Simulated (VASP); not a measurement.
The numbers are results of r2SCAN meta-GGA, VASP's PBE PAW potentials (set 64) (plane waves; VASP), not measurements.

The input files of a VASP run:

File KPOINTS:
```
Regular mesh
0
Gamma
12 12 1
0 0 0
```

File POSCAR:
```
C(111) slab
1
    2.5193597924     0.0000000000     0.0000000000
   -1.2596798962     2.1818290074     0.0000000000
    0.0000000000     0.0000000000    25.2680545073
C
10
Direct
  0.0000000000   0.0000000000   0.3420746920
  0.3333330000   0.6666670000   0.3315520692
  0.6666670000   0.3333330000   0.4281530533
  0.0000000000   0.0000000000   0.4090928163
  0.3333330000   0.6666670000   0.5100449050
  0.6666670000   0.3333330000   0.4899550950
  0.0000000000   0.0000000000   0.5909071837
  0.3333330000   0.6666670000   0.5718469467
  0.6666670000   0.3333330000   0.6684479308
  0.0000000000   0.0000000000   0.6579253080
```

**INCAR**
```
IDIPOL = 3
NELM = 100
LCHARG = F
EDIFF = 1E-6   ! SCF stop (eV)
LVHAR = T
LWAVE = F
NELMIN = 4
ENCUT = 450   ! plane-wave cut-off (eV)
METAGGA = R2SCAN
ISMEAR = 1   ! Methfessel-Paxton
LASPH = T
DIPOL = 0.5 0.5 0.5
LMIXTAU = T
LORBIT = 11
LREAL = F
LDIPOL = T
PREC = Normal
SYSTEM = C(111) slab
SIGMA = 0.1
ALGO = Normal   ! blocked Davidson
```

POTCAR, in this order: C (PBE.64 set). Program: vasp_std. Read from the step before: WAVECAR.

Output of the run:

OUTCAR:
```
 ion  position               nearest neighbor table
   1  0.000  0.000  0.342-   2 1.48   2 1.48   2 1.48   4 1.69
   2  0.333  0.667  0.332-   1 1.48   1 1.48   1 1.48
   3  0.667  0.333  0.428-   4 1.53   4 1.53   4 1.53   6 1.56
   4  0.000  0.000  0.409-   3 1.53   3 1.53   3 1.53   1 1.69
   5  0.333  0.667  0.510-   6 1.54   6 1.54   6 1.54   8 1.56
   6  0.667  0.333  0.490-   5 1.54   5 1.54   5 1.54   3 1.56
   7  0.000  0.000  0.591-   8 1.53   8 1.53   8 1.53  10 1.69
   8  0.333  0.667  0.572-   7 1.53   7 1.53   7 1.53   5 1.56
   9  0.667  0.333  0.668-  10 1.48  10 1.48  10 1.48
  10  0.000  0.000  0.658-   9 1.48   9 1.48   9 1.48   7 1.69
  LATTYP: Found a hexagonal cell.
 ALAT       =     2.5193597924
 C/A-ratio  =    10.0295537714
 Subroutine PRICEL returns:
 Original cell was already a primitive cell.
 Subroutine GETGRP returns: Found 12 space group operations
The static configuration has the point symmetry D_3d.
The dynamic configuration has the point symmetry D_3d.
 Subroutine INISYM returns: Found 12 space group operations
 Subroutine IBZKPT returns following result:
 Found     19 irreducible k-points:

 Following reciprocal coordinates:
            Coordinates               Weight
  0.000000  0.000000  0.000000      1.000000
  0.083333 -0.000000  0.000000      6.000000
  0.166667  0.000000  0.000000      6.000000
  0.250000  0.000000  0.000000      6.000000
  0.333333 -0.000000  0.000000      6.000000
  0.416667  0.000000  0.000000      6.000000
  0.500000  0.000000  0.000000      3.000000
  0.083333  0.083333  0.000000      6.000000
  0.166667  0.083333  0.000000     12.000000
  0.250000  0.083333  0.000000     12.000000
  0.333333  0.083333  0.000000     12.000000
  0.416667  0.083333  0.000000     12.000000
  0.166667  0.166667  0.000000      6.000000
  0.250000  0.166667  0.000000     12.000000
  0.333333  0.166667  0.000000     12.000000
  0.416667  0.166667  0.000000      6.000000
  0.250000  0.250000  0.000000      6.000000
  0.333333  0.250000  0.000000     12.000000
  0.333333  0.333333  0.000000      2.000000
   k-points           NKPTS =     19   k-points in BZ     NKDIM =     19   number of bands    NBANDS=     26
   number of dos      NEDOS =    301   number of ions     NIONS =     10
   total plane-waves  NPLWV =  27440
   dimension x,y,z NGX =    14 NGY =   14 NGZ =  140
   dimension x,y,z NGXF=    28 NGYF=   28 NGZF=  280
   ions per type =              10
   PREC   = normal    normal or accurate (medium, high low for compatibility)
   ISTART =      1    job   : 0-new  1-cont  2-samecut
   ICHARG =      0    charge: 1-file 2-atom 10-const
   ISPIN  =      1    spin polarized calculation?
   LNONCOLLINEAR =      F non collinear calculations
   LSORBIT =      F    spin-orbit coupling
   INIWAV =      1    electr: 0-lowe 1-rand  2-diag
   ENCUT  =  450.0 eV  33.07 Ry    5.75 a.u.   4.36  4.36 43.71*2*pi/ulx,y,z
   NELM   =    100;   NELMIN=  4; NELMDL=  0     # of ELM steps
   EDIFF  = 0.1E-05   stopping-criterion for ELM
   LREAL  =      F    real-space projection
   NLSPLINE    = F    spline interpolate recip. space projectors
   LMAXMIX     =    2 max onsite mixed and CHGCAR
   VOSKOWN=      0    Vosko Wilk Nusair interpolation
   EDIFFG = 0.1E-04   stopping-criterion for IOM
   NSW    =      0    number of steps for IOM
   NBLOCK =      1;   KBLOCK =      1    inner block; outer block
   IBRION =     -1    ionic relax: 0-MD 1-quasi-New 2-CG
   NFREE  =      0    steps in history (QN), initial steepest desc. (CG)
   ISIF   =      2    stress and relaxation
   ISYM   =      2    0-nonsym 1-usesym 2-fastsym
   TEIN   =    0.0    initial temperature
   TEBEG  =    0.0;   TEEND  =   0.0 temperature during run
   SMASS  =  -3.00    Nose mass-parameter (am)
   PSTRESS=    0.0 pullay stress
...
```

### OSZICAR
```
       N       E                     dE             d eps       ncg     rms          rms(c)
DAV:   1    -0.940910523446E+02   -0.94091E+02   -0.17863E-06   810   0.139E-02    0.809E-04
DAV:   2    -0.940910415396E+02    0.10805E-04   -0.52969E-07   716   0.825E-03    0.445E-04
DAV:   3    -0.940910551758E+02   -0.13636E-04   -0.31716E-07   686   0.560E-03    0.285E-04
DAV:   4    -0.940910437953E+02    0.11381E-04   -0.39118E-07   680   0.563E-03    0.300E-04
DAV:   5    -0.940910461320E+02   -0.23367E-05   -0.30003E-08   594   0.167E-03    0.301E-04
DAV:   6    -0.940910467175E+02   -0.58546E-06   -0.12734E-08   592   0.115E-03
   1 F= -.94091047E+02 E0= -.94091097E+02  d E =0.152060E-03
```

### OUTCAR
```
------------------------ aborting loop because EDIFF is reached ----------------------------------------
  FORCE on cell =-STRESS in cart. coord.  units (eV):
  Direction    XX          YY          ZZ          XY          YZ          ZX
  --------------------------------------------------------------------------------------
  Total       -0.6186650     -0.6186647      0.0437067      0.0000000      0.0000000      0.0000000
  in kB       -7.1364701     -7.1364663      0.5041692      0.0000000      0.0000000      0.0000000
  external PRESSURE =      -4.5895891 kB  Pullay stress =       0.0000000 kB
  volume of cell :      138.89
      direct lattice vectors                 reciprocal lattice vectors
     2.519359792  0.000000000  0.000000000     0.396926236  0.229165530  0.000000000
    -1.259679896  2.181829007  0.000000000     0.000000000  0.458331059  0.000000000
     0.000000000  0.000000000 25.268054507     0.000000000  0.000000000  0.039575663
 POSITION                                       TOTAL-FORCE (eV/Angst)
 -----------------------------------------------------------------------------------
      0.00000      0.00000      8.64356        -0.000000     -0.000000     -0.005083
     -0.00000      1.45455      8.37768         0.000000     -0.000000     -0.024970
      1.25968      0.72728     10.81859         0.000000      0.000000      0.008445
      0.00000      0.00000     10.33698         0.000000      0.000000     -0.019800
     -0.00000      1.45455     12.88784        -0.000000     -0.000000     -0.009053
      1.25968      0.72728     12.38021        -0.000000      0.000000      0.009053
      0.00000      0.00000     14.93107        -0.000000      0.000000      0.019800
     -0.00000      1.45455     14.44946        -0.000000     -0.000000     -0.008445
      1.25968      0.72728     16.89038         0.000000      0.000000      0.024970
      0.00000      0.00000     16.62449        -0.000000      0.000000      0.005083
 -----------------------------------------------------------------------------------
    total drift:                                0.000000      0.000000      0.000000
  FREE ENERGIE OF THE ION-ELECTRON SYSTEM (eV)
  ---------------------------------------------------
  free  energy   TOTEN  =       -94.0910467175 eV

  energy  without entropy=      -94.0911987778  energy(sigma->0) =      -94.09109740

 total charge

# of ion       s       p       d       tot
------------------------------------------
    1        0.852   1.724   0.000   2.575
    2        0.866   1.724   0.000   2.590
    3        0.852   1.741   0.000   2.593
    4        0.858   1.663   0.000   2.520
    5        0.850   1.728   0.000   2.578
    6        0.850   1.728   0.000   2.578
    7        0.858   1.663   0.000   2.520
    8        0.852   1.741   0.000   2.593
    9        0.866   1.724   0.000   2.590
   10        0.852   1.724   0.000   2.575
--------------------------------------------------
tot          8.554  17.160   0.000  25.714
```
(Selected blocks of OUTCAR.)

At this cut-off the stress carries a Pulay error, which pulls relaxed volumes low.

The cell is a thin slab with vacuum, built from C (diamond): (111) face. The face is bare and held in its 1×1 cell, so it can't form the 2×1 chains of the real clean surface. The run is not spin-polarised, though the surface atoms have dangling bonds.
